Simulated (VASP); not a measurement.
# LuSe (I4/mmm) in VASP: notebook, part 2 of 2

VASP 6.6.1. Earlier steps stand in the parts before.

**4. Single point, PBEsol (21.39 Å³/atom)**

This run uses another cell than the first one, of 21.39 Å³/atom.

Input file INCAR:

```
PREC     = Accurate       # precision mode
ENCUT    = 520            # plane-wave cutoff, eV
EDIFF    = 1E-7           # SCF threshold, eV
ISMEAR   = 0              # smearing method
SIGMA    = 0.15           # smearing width, eV
LREAL    = F              # projectors in reciprocal space
LASPH    = T              # aspherical terms in the spheres
NELM     = 60             # most SCF steps
ALGO     = Normal         # electronic algorithm
ISIF     = 2              # what is computed and relaxed
LWAVE    = F              # write WAVECAR
LCHARG   = F              # write CHGCAR
GGA      = PS             # functional
NBANDS   = 22             # bands
```

Input file KPOINTS:

```
Automatic mesh
0
Gamma
  16 16 16
```

Input file POSCAR:

```
LuSe
1.0
    0.0000000000      2.8509128003      2.6313925147
    2.8509128003      0.0000000000      2.6313925147
    2.8509128003      2.8509128003      0.0000000000
Lu Se
1 1
Direct
    0.5000000000      0.5000000000      0.5000000000
    0.0000000000      0.0000000000      0.0000000000
```

Potentials or basis: VASP PAW PBE potentials, release 64 (Lu, Se).

The run is started by

```console
cat potpaw_PBE.64/Lu/POTCAR potpaw_PBE.64/Se/POTCAR > POTCAR
mpirun -np 1 vasp_std > vasp.out
```

OUTCAR:

```text
PREC = Accurate
   ENCUT = 520
   EDIFF = 1E-7
   ISMEAR = 0
   LREAL = F
   LASPH = T
   NELM = 60
   ISIF = 2
   GGA = PS

 ion  position               nearest neighbor table
   1  0.500  0.500  0.500-   2 2.63   2 2.63   2 2.85   2 2.85   2 2.85   2 2.85
   2  0.000  0.000  0.000-   1 2.63   1 2.63   1 2.85   1 2.85   1 2.85   1 2.85

  LATTYP: Found a body centered tetragonal cell.
 ALAT       =     4.0317995473
 C/A-ratio  =     1.3053191181

  Lattice vectors:

 A1 = (   0.0000000000,  -2.8509128003,  -2.6313925147)
 A2 = (   0.0000000000,   2.8509128003,  -2.6313925147)
 A3 = (   2.8509128003,   0.0000000000,   2.6313925147)

Analysis of symmetry for initial positions (statically):
=====================================================================
 Subroutine PRICEL returns:
 Original cell was already a primitive cell.

 Routine SETGRP: Setting up the symmetry group for a
 body centered tetragonal supercell.

 Subroutine GETGRP returns: Found 16 space group operations
 (whereof 16 operations were pure point group operations)
 out of a pool of 16 trial point group operations.

The static configuration has the point symmetry D_4h.

Analysis of symmetry for dynamics (positions and initial velocities):
=====================================================================
 Subroutine PRICEL returns:
 Original cell was already a primitive cell.

 Routine SETGRP: Setting up the symmetry group for a
 body centered tetragonal supercell.

 Subroutine GETGRP returns: Found 16 space group operations
 (whereof 16 operations were pure point group operations)
 out of a pool of 16 trial point group operations.

The dynamic configuration has the point symmetry D_4h.

 Subroutine INISYM returns: Found 16 space group operations
 (whereof 16 operations are pure point group operations),
 and found     1 'primitive' translations

----------------------------------------------------------------------------------------

                                     Primitive cell

  volume of cell :      42.7744

  direct lattice vectors                    reciprocal lattice vectors
     0.000000000  2.850912800  2.631392515    -0.175382425  0.175382425  0.190013461
     2.850912800  0.000000000  2.631392515     0.175382425 -0.175382425  0.190013461
     2.850912800  2.850912800  0.000000000     0.175382425  0.175382425 -0.190013461

  length of vectors
     3.879681735  3.879681735  4.031799547     0.312446964  0.312446964  0.312446964

  position of ions in fractional coordinates (direct lattice)
     0.500000000  0.500000000  0.500000000
     0.000000000  0.000000000  0.000000000

  ion indices of the primitive-cell ions
   primitive index   ion index
                 1           1
                 2           2

----------------------------------------------------------------------------------------

 KPOINTS: Automatic mesh

Automatic generation of k-mesh.
 Grid dimensions read from file:
 generate k-points for:   16   16   16

 Generating k-lattice:

  Cartesian coordinates                     Fractional coordinates (reciprocal lattice)
    -0.010961402  0.010961402  0.011875841     0.062500000  0.000000000  0.000000000
     0.010961402 -0.010961402  0.011875841     0.000000000  0.062500000  0.000000000
     0.010961402  0.010961402 -0.011875841     0.000000000  0.000000000  0.062500000

  Length of vectors
     0.019527935  0.019527935  0.019527935

  Shift w.r.t. Gamma in fractional coordinates (k-lattice)
     0.000000000  0.000000000  0.000000000

 Subroutine IBZKPT returns following result:
 ===========================================

 Found    349 irreducible k-points:

 Following reciprocal coordinates:
            Coordinates               Weight
  0.000000  0.000000  0.000000      1.000000
  0.062500  0.000000  0.000000      8.000000
  0.125000  0.000000  0.000000      8.000000
  0.187500  0.000000  0.000000      8.000000
  0.250000  0.000000  0.000000      8.000000
  0.312500 -0.000000  0.000000      8.000000
[... 16 lines left out ...]
 -0.125000  0.062500  0.000000      8.000000
 -0.062500  0.062500  0.000000      4.000000
 [... further k-points ...]
   k-points           NKPTS =    349   k-points in BZ     NKDIM =    349   number of bands    NBANDS=     22
   number of dos      NEDOS =    301   number of ions     NIONS =      2
   total plane-waves  NPLWV =  27000
   dimension x,y,z NGX =    30 NGY =   30 NGZ =   30
   dimension x,y,z NGXF=    60 NGYF=   60 NGZF=   60
   ions per type =               1   1
   NGX,Y,Z   is equivalent  to a cutoff of  12.86, 12.86, 12.37 a.u.
   NGXF,Y,Z  is equivalent  to a cutoff of  25.71, 25.71, 24.74 a.u.
 SYSTEM =  unknown system
   PREC   = accura    normal or accurate (medium, high low for compatibility)
   ISTART =      0    job   : 0-new  1-cont  2-samecut
   ICHARG =      2    charge: 1-file 2-atom 10-const
   ISPIN  =      1    spin polarized calculation?
   LNONCOLLINEAR =      F non collinear calculations
   LSORBIT =      F    spin-orbit coupling
   LASPH  =      T    aspherical Exc in radial PAW
   ENCUT  =  520.0 eV  38.22 Ry    6.18 a.u.   7.21  7.21  7.50*2*pi/ulx,y,z
   NELM   =     60;   NELMIN=  2; NELMDL= -5     # of ELM steps
   EDIFF  = 0.1E-06   stopping-criterion for ELM
   LREAL  =      F    real-space projection
   EDIFFG = 0.1E-05   stopping-criterion for IOM
   NSW    =      0    number of steps for IOM
   IBRION =     -1    ionic relax: 0-MD 1-quasi-New 2-CG
   NFREE  =      0    steps in history (QN), initial steepest desc. (CG)
   ISIF   =      2    stress and relaxation
   ISYM   =      2    0-nonsym 1-usesym 2-fastsym
   POTIM  = 0.5000    time-step for ionic-motion
   TEBEG  =    0.0;   TEEND  =   0.0 temperature during run
   PSTRESS=    0.0 pullay stress
   NELECT =      31.0000    total number of electrons
   NUPDOWN=      -1.0000    fix difference up-down
   EMIN   =  10.00;   EMAX   =-10.00  energy-range for DOS
   EFERMI =   0.00;   METHOD = LEGACY
   ISMEAR =     0;   SIGMA  =   0.15  broadening in eV -4-tet -1-fermi 0-gaus
   EFERMI_NEDOS =   21; number of points for ismear=-14 and -15
   IALGO  =     38    algorithm
   IMIX   =      4    mixing-type and parameters
     AMIX     =   0.40;   BMIX     =  1.00
     AMIX_MAG =   1.60;   BMIX_MAG =  1.00
  volume/ion in A,a.u.               =      21.39       144.33
  Fermi-wavevector in a.u.,A,eV,Ry     =   1.470509  2.778858 29.421177  2.162395
  Thomas-Fermi vector in A             =   2.585757
   LORBIT       =      0    0 simple, 1 ext, 2 COOP (PROOUT), +10 PAW based schemes
   GGA     = PS    functional components
   LHFCALC =     F    Hartree Fock is set to
   AEXX    =    0.0000 exact exchange contribution
   IVDW    =     0    specifies the selected vdW correction
   LEPSILON=     F    determine dielectric tensor
   LRPA    =     F    only Hartree local field effects (RPA)
 non-spin polarized calculation
 Gauss-broadening in eV      SIGMA  =   0.15
  energy-cutoff  :      520.00
  volume of cell :       42.77
 maximum number of plane-waves:      1178
 NGX is ok and might be reduce to    30
   NGX = 15   NGY = 15   NGZ = 15

 number of electron      30.9999990 magnetization

 Free energy of the ion-electron system (eV)
  ---------------------------------------------------
  ext. energy  EPLUGINS =         0.00000000
  ---------------------------------------------------
  free energy    TOTEN  =       -11.89811101 eV

  energy without entropy =      -11.88819797  energy(sigma->0) =      -11.89315449

 E-fermi :   5.8134     XC(G=0): -11.3043

 val. band max:        5.8024168727   @ k =  -0.1875   0.1875   0.0625
 cond. band min:       5.8227280272   @ k =   0.3125   0.1875   0.1250
 fundamental gap:      0.0203111546
 Fermi energy:         5.8134055672

 k-point     1 :       0.0000    0.0000    0.0000
  band No.  band energies     occupation
      1     -51.4538      2.00000
      2     -22.1438      2.00000
      3     -22.1269      2.00000
      4     -22.1269      2.00000
      5     -10.1132      2.00000
      6      -0.3721      2.00000
[... 14 lines left out ...]
     21       7.4446      0.00000
     22      12.3951      0.00000

 k-point     2 :       0.0625    0.0000    0.0000
  band No.  band energies     occupation
      1     -51.4536      2.00000
      2     -22.1485      2.00000
      3     -22.1306      2.00000
      4     -22.1280      2.00000
      5     -10.0689      2.00000
      6      -0.3775      2.00000
[... 14 lines left out ...]
     21       7.7125      0.00000
     22      12.5853      0.00000
[... 523 lines left out ...]
     21       8.0108      0.00000
     22      13.3998      0.00000

 k-point    24 :      -0.0625    0.0625    0.0000
  band No.  band energies     occupation
      1     -51.4533      2.00000
      2     -22.1493      2.00000
      3     -22.1422      2.00000
      4     -22.1283      2.00000
      5     -10.0162      2.00000
      6      -0.3845      2.00000
[... 14 lines left out ...]
     21       7.5538      0.00000
     22      12.8430      0.00000

 [... further k-points ...]
[... 5 lines left out ...]
  --------------------------------------------------------------------------------------
  -------------------------------------------------------------------------------------
  Total       -1.1978026     -1.1978026      4.2656412      0.0000000      0.0000000      0.0000000
  in kB      -44.8654813    -44.8654813    159.7759482      0.0000000      0.0000000      0.0000000
  external PRESSURE =      23.3483285 kB  Pullay stress =       0.0000000 kB

 VOLUME and BASIS-vectors are now :
 -----------------------------------------------------------------------------
  energy-cutoff  :      520.00
  volume of cell :       42.77
      direct lattice vectors                 reciprocal lattice vectors
     0.000000000  2.850912800  2.631392515    -0.175382425  0.175382425  0.190013461
     2.850912800  0.000000000  2.631392515     0.175382425 -0.175382425  0.190013461
     2.850912800  2.850912800  0.000000000     0.175382425  0.175382425 -0.190013461

 POSITION                                       TOTAL-FORCE (eV/Angst)
 -----------------------------------------------------------------------------------
      2.85091      2.85091      2.63139         0.000000      0.000000      0.000000
      0.00000      0.00000      0.00000        -0.000000     -0.000000      0.000000
 -----------------------------------------------------------------------------------
    total drift:                                0.000000     -0.000000      0.000000

  FREE ENERGIE OF THE ION-ELECTRON SYSTEM (eV)
  ---------------------------------------------------
  free  energy   TOTEN  =       -11.8981110131 eV

  energy  without entropy=      -11.8881979672  energy(sigma->0) =      -11.89315449
```

Run time: 8.6 min. Hardware: 1 thread of Intel Xeon 8259CL, shared host; peak memory 0.46 GiB.

What came out:

```
Free energy            : -11.8981 eV
Pressure               : 2.3 GPa
Band gap on the k mesh : zero (an odd number of electrons rules out a gap without spin polarisation)
```

Caveat: the stress differs along the axes, from -4 to 16 GPa; the PAW data sets were made with another functional, which shifts forces and pressure a little; spin-orbit coupling is left out, which moves the levels of the heavy elements.

**5. Single point, PBEsol (19.68 Å³/atom)**

This run uses another cell than the first one, of 19.68 Å³/atom.

Input file INCAR:

```
PREC = Accurate ; ENCUT = 520
EDIFF = 1E-7 ; ISMEAR = 0
SIGMA = 0.15 ; LREAL = F
LASPH = T ; NELM = 60
ALGO = Normal ; ISIF = 2
LWAVE = F ; LCHARG = F
GGA = PS ; NBANDS = 22
```

Input file KPOINTS:

```
regular mesh
0
Gamma
  16 16 16
```

Input file POSCAR:

```
LuSe
1.0
    0.0000000000      2.7543774533      2.5935218101
    2.7543774533      0.0000000000      2.5935218101
    2.7543774533      2.7543774533      0.0000000000
Lu Se
1 1
Direct
    0.5000000000      0.5000000000      0.5000000000
    0.0000000000      0.0000000000      0.0000000000
```

The run is started by

```console
cat potpaw_PBE.64/Lu/POTCAR potpaw_PBE.64/Se/POTCAR > POTCAR
mpirun -np 1 vasp_std > vasp.out
```

Run time: 2.1 min. Hardware: 1 thread of Intel Xeon 6975P-C (Granite Rapids), shared host; peak memory 0.43 GiB.

It converged, with:

| Quantity | Value |
| --- | --- |
| Free energy | -11.8316 eV |
| Pressure | 11.2 GPa |
| Band gap on the k mesh | zero (an odd number of electrons rules out a gap without spin polarisation) |

Stress tensor (GPa, compression positive):
```
 4.16  0.00  0.00
 0.00  4.16  0.00
 0.00  0.00 25.19
```

Levels at points of the mesh, in eV from the Fermi level:
```tsv
k point	band 12	band 13	band 14	band 15	band 16	band 17	band 18	band 19	band 20	band 21
(0.00, 0.00, 0.00)	-5.81	-2.81	-2.81	-2.55	-0.55	-0.55	0.08	0.25	0.50	1.77
(0.50, 0.00, 0.00)	-5.81	-5.81	-5.45	-5.43	1.81	2.79	3.05	3.16	5.62	6.44
(0.50, 0.50, 0.00)	-5.81	-5.78	-4.16	-4.16	-2.77	1.57	2.31	4.09	4.09	5.16
(0.50, 0.00, 0.50)	-5.85	-5.82	-3.83	-3.76	-2.73	1.49	2.30	3.97	4.40	4.94
```

Caveat: the stress differs along the axes, from 4 to 25 GPa; the PAW data sets were made with another functional, which shifts forces and pressure a little; spin-orbit coupling is left out, which moves the levels of the heavy elements.

**6. Single point, PBEsol (20.10 Å³/atom)**

This run uses another cell than the first one, of 20.10 Å³/atom.

Input file INCAR:

```
PREC = Accurate
ENCUT = 520
EDIFF = 1E-7
ISMEAR = 0
SIGMA = 0.15
LREAL = False
LASPH = True
NELM = 80
ALGO = Normal
ISIF = 2
LWAVE = False
LCHARG = False
GGA = PS
NBANDS = 22
```

KPOINTS is that of step 5.

Input file POSCAR:

```
LuSe
1.0
    0.0000000000      2.6473895687      2.8684465977
    2.6473895687      0.0000000000      2.8684465977
    2.6473895687      2.6473895687      0.0000000000
Lu Se
1 1
Direct
    0.5000000000      0.5000000000      0.5000000000
    0.0000000000      0.0000000000      0.0000000000
```

Potentials or basis: VASP PAW PBE potentials, release 64 (Lu, Se).

The run is started by

```console
cat potpaw_PBE.64/Lu/POTCAR potpaw_PBE.64/Se/POTCAR > POTCAR
mpirun -np 1 vasp_std > vasp.out
```

It took 2.5 min on 1 thread of Intel Xeon 6975P-C (Granite Rapids), shared host; peak memory 0.44 GiB.

Results (log left out):

| Quantity | Value |
| --- | --- |
| Free energy | -11.8336 eV |
| Pressure | 9.2 GPa |
| Band gap on the k mesh | zero (an odd number of electrons rules out a gap without spin polarisation) |

Stress tensor (GPa, compression positive):
```
15.89  0.00  0.00
 0.00 15.89  0.00
 0.00  0.00 -4.27
```

Levels at points of the mesh, in eV from the Fermi level:
| k point | band 13 | band 14 | band 15 | band 16 | band 17 | band 18 | band 19 | band 20 |
| --- | --- | --- | --- | --- | --- | --- | --- | --- |
| (0.00, 0.00, 0.00) | -2.95 | -2.67 | -2.67 | -0.85 | -0.23 | -0.03 | -0.03 | 0.93 |
| (0.50, 0.00, 0.00) | -5.85 | -5.42 | -5.38 | 1.72 | 2.81 | 2.89 | 3.15 | 5.50 |
| (0.50, 0.50, 0.00) | -5.87 | -3.65 | -3.65 | -2.67 | 1.77 | 1.93 | 4.09 | 4.09 |
| (0.50, 0.00, 0.50) | -5.85 | -4.09 | -4.07 | -2.66 | 1.29 | 2.38 | 3.59 | 4.42 |

Caveat: the stress differs along the axes, from -4 to 16 GPa; the PAW data sets were made with another functional, which shifts forces and pressure a little; spin-orbit coupling is left out, which moves the levels of the heavy elements.

**7. Summary**

```csv
cell,gap on the mesh (eV),pressure (GPa)
"a = 3.914, b = 3.914, c = 4.067 Å, angles 58.7, 58.7, 62.6°, 2 atoms",none,-0.1
"a = 3.985, b = 3.985, c = 3.822 Å, angles 61.3, 61.3, 57.3°, 2 atoms",none,2.2
"a = 3.880, b = 3.880, c = 4.032 Å, angles 58.7, 58.7, 62.6°, 2 atoms",none,2.3
"a = 3.783, b = 3.783, c = 3.895 Å, angles 59.0, 59.0, 62.0°, 2 atoms",none,11.2
"a = 3.903, b = 3.903, c = 3.744 Å, angles 61.3, 61.3, 57.3°, 2 atoms",none,9.2
```

Alike in all rows: task single point; level PBEsol; potentials or basis VASP PAW PBE potentials, release 64 (Lu, Se); no spin polarisation; k mesh 16 × 16 × 16; cutoff (eV) 520; smearing gaussian 0.15 eV.

Caveats: the PAW data sets were made with another functional, which shifts forces and pressure a little; spin-orbit coupling is left out, which moves the levels of the heavy elements; the stress differs along the axes, from -4 to 16 GPa (at least some runs); the stress differs along the axes, from -6 to 12 GPa (at least some runs); the stress differs along the axes, from -8 to 7 GPa (at least some runs); the stress differs along the axes, from 4 to 25 GPa (at least some runs).

Total energies depend on the potentials used, so only differences within one code and one set of settings carry meaning.

The gap in the log of VASP goes by the Fermi energy; the results here count the filled bands.